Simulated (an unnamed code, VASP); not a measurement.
# Cross-check of AlGaN2 between VASP and the unnamed code

Wanted: the spread between two codes on one cell, functional and k mesh. Of the first pair: The structure shown is the start of the unnamed-code relaxation below; VASP solves that cell, so the two are compared at the walk's first step.

Calculated with the unnamed code; plane waves, with VASP 6.6.1 beside it; LDA.

## Step 1: Set-up

The cell holds 16 atoms: 4 Al, 8 N and 4 Ga. Cell: a = 3.089 Å, b = 3.089 Å, c = 18.056 Å, α = 90.0°, β = 90.0°, γ = 90.0°. It derives from AlN and GaN. As first built, before any earlier steps moved the atoms or strained the cell (in the runner's words): kind superlattice; a AlN; b GaN; planes_each 8; in_plane_lattice_ang 4.368; series ['offset AlN GaN', 4.368, 'in-plane lattice (Å)']. The structure's axis is c.

Coordinates:

```
Al N Ga
1.0
     3.08863    0.00000    0.00000
     0.00000    3.08863    0.00000
     0.00000    0.00000   18.05581
Al N Ga
4 8 4
Direct
  0.00000 0.00000 0.00000
  0.50000 0.50000 0.12096
  0.00000 0.00000 0.24192
  0.50000 0.50000 0.36287
  0.50000 0.00000 0.06048
  0.00000 0.50000 0.18144
  0.50000 0.00000 0.30239
  0.00000 0.50000 0.42335
  0.50000 0.00000 0.54835
  0.00000 0.50000 0.67739
  0.50000 0.00000 0.80644
  0.00000 0.50000 0.93548
  0.00000 0.00000 0.48383
  0.50000 0.50000 0.61287
  0.00000 0.00000 0.74192
  0.50000 0.50000 0.87096
```

## Step 2: unnamed code: relaxation, LDA

The unnamed code runs on its PAW soft_1 files.

The two programs are compared at the cell with which this relaxation starts, whose forces are those of its first step.

The input, input.yaml:

```yaml
crystal:
  lattice:
    - [3.0886333121, 0.0, 0.0]
    - [0.0, 3.0886333121, 0.0]
    - [0.0, 0.0, 18.0558076792]
  atoms:
    - { symbol: Al, position: [0.0, 0.0, 0.0] }
    - { symbol: "N", position: [0.5, 0.0, 0.0604789771] }
    - { symbol: Al, position: [0.5, 0.5, 0.1209579543] }
    - { symbol: "N", position: [0.0, 0.5, 0.1814369314] }
    - { symbol: Al, position: [0.0, 0.0, 0.2419159085] }
    - { symbol: "N", position: [0.5, 0.0, 0.3023948857] }
    - { symbol: Al, position: [0.5, 0.5, 0.3628738628] }
    - { symbol: "N", position: [0.0, 0.5, 0.42335284] }
    - { symbol: Ga, position: [0.0, 0.0, 0.4838318171] }
    - { symbol: "N", position: [0.5, 0.0, 0.54835284] }
    - { symbol: Ga, position: [0.5, 0.5, 0.6128738628] }
    - { symbol: "N", position: [0.0, 0.5, 0.6773948857] }
    - { symbol: Ga, position: [0.0, 0.0, 0.7419159085] }
    - { symbol: "N", position: [0.5, 0.0, 0.8064369314] }
    - { symbol: Ga, position: [0.5, 0.5, 0.8709579543] }
    - { symbol: "N", position: [0.0, 0.5, 0.9354789771] }
kpoints:
  mp_grid: { grid: [8, 8, 2] }
scf:
  occupations: { method: fermi_dirac, width: 0.02 }
  n_extra_bands: 16
hamiltonian:
  xc: lda
  pseudopotentials: { kind: paw, paw: { folder: soft_1 }, xc_functional: pbe }
output:
  forces: true
relax:
  f_tol: 0.03
  max_steps: 40
  cell: { fix: [a, b, angles] }
```

Run with:

```
> dft run input.yaml --threads 4 --pin off --max-ram 11264MiB --backend cpu --events-out ev --progress --plain --runs-dir out
```

Numbers of over 12 decimals in the logs are rounded to 6 here.

Log:

```text
scf.n_extra_bands = 16 over 52 filled bands (N_el = 104.0): the run solves 68 bands
Engine: dft, x86_64-unknown-linux-gnu
Pseudopotentials: kind: paw
Pseudopotential: Al, paw, valence charge 3, recommended cutoff 420 eV (normal), soft_1/Al.paw
Pseudopotential: N, paw, valence charge 5, recommended cutoff 420 eV (normal), soft_1/N.paw
Pseudopotential: Ga, paw, valence charge 13, recommended cutoff 420 eV (normal), soft_1/Ga.paw
Functional definition: SPW92
  exchange = slater_x
  correlation = pw_c
Crystal: 16 atoms, lattice volume = 172.246 Å³
Basis set: ecut = 420 eV, 3405 PW (Γ)
Bands: 68, of which v1, the nominal top of the filled ones, is band 52 counted from 1 (51 counted from 0)
Symmetry: 4 space group operations
Space group: Pmm2 (ITA 25), of the structure as read, at distance tolerance 5.6e-5 Å
k-points: 50 of 128
Non-local potential: Al, projectors of the file, l = 0: 2, l = 1: 2, l = 2: 1
Non-local potential: N, projectors of the file, l = 0: 2, l = 1: 2, l = 2: 1
Non-local potential: Ga, projectors of the file, l = 0: 2, l = 1: 2, l = 2: 3, l = 3: 1
PAW form: soft (Blöchl's): semilocal exchange-correlation on the pseudo side does not see the compensation charge
PAW frozen core: Al, regenerated for the run's functional, and the local potential with it (the file was generated under x = pbe(κ = 0.804, μ = 0.219515), c = pbe(β = 0.066725))
PAW frozen core: N, regenerated for the run's functional, and the local potential with it (the file was generated under x = pbe(κ = 0.804, μ = 0.219515), c = pbe(β = 0.066725))
PAW frozen core: Ga, regenerated for the run's functional, and the local potential with it (the file was generated under x = pbe(κ = 0.804, μ = 0.219515), c = pbe(β = 0.066725))
PAW one-centre angular grid: Al, 110 points (default); XC on 64 Gauss nodes
PAW one-centre angular grid: N, 110 points (default); XC on 64 Gauss nodes
PAW one-centre angular grid: Ga, 590 points (default); XC on 64 Gauss nodes
Initial density: superposition of atomic densities (chi_scale 0.1, normalization cell, long waves of neutral atoms (reshape's long-wave potential 3.91 eV rms, cloud 1.93 Å wide))
Initial wavefunctions: pseudopotential atomic-orbital guess
Functional: x = slater, c = lda
SCF iter   1: F=—  HF=-19895.569832 eV  |F-HF|=—  |Δ(HF+E_count)|=         —  Δρ=1.21e-1  dr2=2.53e1  ethr=3.10e-3  ⟨swp⟩=6.4  Hψ=12939  notcnv=0  defer=85
preconditioner: auto → Resta (q_TF=auto, 2.508 Å⁻¹)  ε∞=4.1  [insulator: Δε(μ)=3.189 eV  Ē_g=16.412 eV  σ=0.020 eV  W_gap=1.00  n_scr=50 (ndim 8)  ℏωp=28.9 eV  f_vac=0.000  D(μ)=0.00/eV (n_scr^D=0)  ε∞_Penn≈4.1]
SCF iter   2: F=—  HF=-19888.877917 eV  |F-HF|=—  |Δ(HF+E_count)|=    6.69e0  Δρ=5.06e-2  dr2=4.28e0  ethr=3.10e-3  ⟨swp⟩=2.7  Hψ=7070  notcnv=0  defer=439
SCF iter   3: F=—  HF=-19887.471845 eV  |F-HF|=—  |Δ(HF+E_count)|=    1.41e0  Δρ=1.41e-2  dr2=2.63e-1  ethr=3.10e-3  ⟨swp⟩=2.0  Hψ=4613  notcnv=0  defer=439
SCF iter   4: F=—  HF=-19887.408951 eV  |F-HF|=—  |Δ(HF+E_count)|=   6.29e-2  Δρ=5.40e-3  dr2=3.54e-2  ethr=2.52e-4  ⟨swp⟩=2.1  Hψ=6855  notcnv=0  defer=439
SCF iter   5: F=—  HF=-19887.386459 eV  |F-HF|=—  |Δ(HF+E_count)|=   2.25e-2  Δρ=1.53e-3  dr2=5.82e-3  ethr=3.41e-5  ⟨swp⟩=2.5  Hψ=5927  notcnv=0  defer=439
SCF iter   6: F=—  HF=-19887.386313 eV  |F-HF|=—  |Δ(HF+E_count)|=   1.46e-4  Δρ=4.55e-4  dr2=6.75e-4  ethr=5.59e-6  ⟨swp⟩=3.0  Hψ=5704  notcnv=0  defer=439
SCF iter   7: F=—  HF=-19887.386183 eV  |F-HF|=—  |Δ(HF+E_count)|=   1.30e-4  Δρ=1.22e-4  dr2=1.26e-4  ethr=6.49e-7  ⟨swp⟩=2.6  Hψ=5291  notcnv=0  defer=439
SCF iter   8: F=—  HF=-19887.386171 eV  |F-HF|=—  |Δ(HF+E_count)|=   1.19e-5  Δρ=9.01e-5  dr2=1.43e-5  ethr=1.21e-7  ⟨swp⟩=2.0  Hψ=5412  notcnv=0  defer=439
SCF iter   9: F=—  HF=-19887.386133 eV  |F-HF|=—  |Δ(HF+E_count)|=   3.81e-5  Δρ=2.60e-5  dr2=1.80e-6  ethr=1.37e-8  ⟨swp⟩=2.0  Hψ=5836  notcnv=0  defer=439
SCF iter  10: F=—  HF=-19887.386133 eV  |F-HF|=—  |Δ(HF+E_count)|=   2.20e-7  Δρ=9.24e-6  dr2=1.49e-7  ethr=1.73e-9  ⟨swp⟩=2.0  Hψ=5484  notcnv=0  defer=439
SCF iter  11: F=-19887.386133 eV  HF=-19887.386133 eV  |F-HF|=2.46e-9  |Δ(HF+E_count)|=   1.34e-7  Δρ=2.11e-6  dr2=8.57e-9  ethr=9.62e-11  ⟨swp⟩=4.0  Hψ=10562  notcnv=0
SCF 1 converged in 11 iterations: F = -19887.386133 eV  dr2 = 8.57e-9
  greatest PAW one-centre occupation: 0.996 electrons in one spin orbital (limit 2), on the Ga atom at site 8 (counted from 0), in its partial waves of l = 2
relax step   1: F+E_penalty+E_count = -19887.38613292 eV  Δ(F+E_penalty+E_count) = +0.000e0 eV  max|allowed force component| = 1.220e0 eV/Å  Δτ_max = 0.0000 Å  P = -2.338 GPa  Ω = 172.246 Å³  fix = [a, b, alpha, beta, gamma]  reactions: a -0.777, b -0.347 GPa  (11 SCF iters, dr2 threshold 1.00e-7 eV, accepted)
[...]
relax step   5: F+E_penalty+E_count = -19887.53615026 eV  Δ(F+E_penalty+E_count) = -1.712e-4 eV  max|allowed force component| = 6.227e-4 eV/Å  Δτ_max = 0.0008 Å  P = +1.500 GPa  Ω = 169.005 Å³  energy of the carried Pulay correction = +1.384e-4 eV  fix = [a, b, alpha, beta, gamma]  reactions: a +2.249, b +2.252 GPa  (6 SCF iters, dr2 threshold 2.86e-8 eV, accepted)
[...]
relax step   6: F+E_penalty+E_count = -19887.53599279 eV  Δ(F+E_penalty+E_count) = +1.575e-4 eV  max|allowed force component| = 6.451e-4 eV/Å  Δτ_max = 0.0000 Å  P = +1.500 GPa  Ω = 169.005 Å³  fix = [a, b, alpha, beta, gamma]  reactions: a +2.249, b +2.252 GPa  stress off target by 1.87e-3 GPa on what of the cell is left free  SCF on the basis re-selected at this cell (its energy is not comparable with the rows above)  (8 SCF iters)
basis re-selected at this cell: Δ(F+E_penalty+E_count) = +1.575e-4 eV, ΔP = -0.001 GPa vs the last step (what re-selecting the basis moved, of the pressure what is left beyond the Pulay correction that the steps carried, after the strain that the cell walked since its last selection, with what the two solves' SCF thresholds leave and, on support functions, any second-order correction that the steps lacked; it is no m [...]
SCF converged after 8 iterations
Free energy (F): -19887.535993 eV
Harris-Foulkes:  -19887.535993 eV  (|F-HF|=1.46e-11)
Internal energy: -19887.535993 eV  (E = F + TS)
E sigma→0 (E₀):  -19887.535993 eV
Fermi energy:    10.124711 eV
--- Per-component energies (eV) ---
  E_band       = 10.269942
  E_kinetic    = 1596.668161
  E_local      = -16605.097127  (includes V_loc(G=0)·N_el)
  E_nonlocal   = -19.780762
  E_hartree    = 8927.515056
  E_xc         = -880.737788
  E_vxc        = -954.171426  (∫ρ·V_xc dr)
  E_paw        = -10416.335047  (= ΣΔE_a)
  E_vpaw       = -1862.384453  (= ΣTr[D̂ρ^β])
  E_aug_tail   = 0.005435  (compensation charges beyond the density's cutoff)
  E_ewald      = -2497.551065
  E_core_change = 7.777144  (= ΣΔE_core)
  E_smearing   = -0.000000  (= −TS)
  E_closure    = -0.000000  (closes the sum)
  Σ components = -19887.535993   (vs F -19887.535993, Δ=0.00e0)
--- Forces (eV/Å), atoms counted from 1 ---
  atom   1  Al     0.00000000     0.00000000     0.00026995
  atom   2  N      0.00000000     0.00000000    -0.00064512
  atom   3  Al     0.00000000     0.00000000     0.00054335
  atom   4  N      0.00000000     0.00000000    -0.00041204
  atom   5  Al     0.00000000     0.00000000     0.00014349
  atom   6  N      0.00000000     0.00000000    -0.00010901
  atom   7  Al     0.00000000     0.00000000     0.00015011
  atom   8  N      0.00000000     0.00000000    -0.00038098
  atom   9  Ga     0.00000000     0.00000000     0.00036058
  atom  10  N      0.00000000     0.00000000    -0.00033949
  atom  11  Ga     0.00000000     0.00000000     0.00030648
  atom  12  N      0.00000000     0.00000000    -0.00016634
  atom  13  Ga     0.00000000     0.00000000     0.00029574
  atom  14  N      0.00000000     0.00000000    -0.00014158
  atom  15  Ga     0.00000000     0.00000000     0.00020874
  atom  16  N      0.00000000     0.00000000    -0.00008424
  max |Σ_I F_I| component: 3.74e-7 eV/Å
--- Stress (GPa, compression-positive) ---
        2.248772       0.000000       0.000000
        0.000000       2.251690       0.000000
        0.000000       0.000000      -0.001874
  P = ⅓ Tr σ = 1.4995 GPa (14.995 kbar)
--- Relaxed structure (4 steps of the walk, 4 accepted, 2 SCFs on fresh bases) ---
  F+E_penalty+E_count = -19887.53599279 eV   max|allowed force component| = 6.451e-4 eV/Å   (the final SCF, on the basis selected at the relaxed cell)
  cell:  # Å, volume = 169.0046 Å³
    - [3.0886333121, 0.0, 0.0]
    - [0.0, 3.0886333121, 0.0]
    - [0.0, 0.0, 17.716005]
  atoms:
    - { symbol: Al, position: [0.0, 0.0, -0.00306381] }
    - { symbol: N, position: [0.5, 0.0, 0.057686] }
    - { symbol: Al, position: [0.5, 0.5, 0.118551] }
    - { symbol: N, position: [0.0, 0.5, 0.179418] }
    - { symbol: Al, position: [0.0, 0.0, 0.240281] }
    - { symbol: N, position: [0.5, 0.0, 0.301149] }
    - { symbol: Al, position: [0.5, 0.5, 0.361896] }
    - { symbol: N, position: [0.0, 0.5, 0.422037] }
    - { symbol: Ga, position: [0.0, 0.0, 0.486785] }
    - { symbol: N, position: [0.5, 0.0, 0.551069] }
    - { symbol: Ga, position: [0.5, 0.5, 0.615232] }
    - { symbol: N, position: [0.0, 0.5, 0.679415] }
    - { symbol: Ga, position: [0.0, 0.0, 0.743596] }
    - { symbol: N, position: [0.5, 0.0, 0.807762] }
    - { symbol: Ga, position: [0.5, 0.5, 0.872044] }
    - { symbol: N, position: [0.0, 0.5, 0.936796] }
```

The job ended after 50 s (4 threads of Intel Xeon Platinum 8375C at 2.90GHz (Ice Lake), shared host; peak memory 0.83 GiB).

[end of part 1 of 2]

[Lines on the potential files, build, host, timing and source positions are cut from VASP's logs without a mark.]

[Logs are printed without paths, hosts, clocks, repeated set-up lines and the standing remarks that a program may print on its own settings, such as how far it seeks lower states.]

[Hosts, paths, dates, database ids (printed as entryN), source tags and the programs' standing remarks are cut or masked in the printed files.]

[VASP runs that did not converge can be left out without a line of their own.]
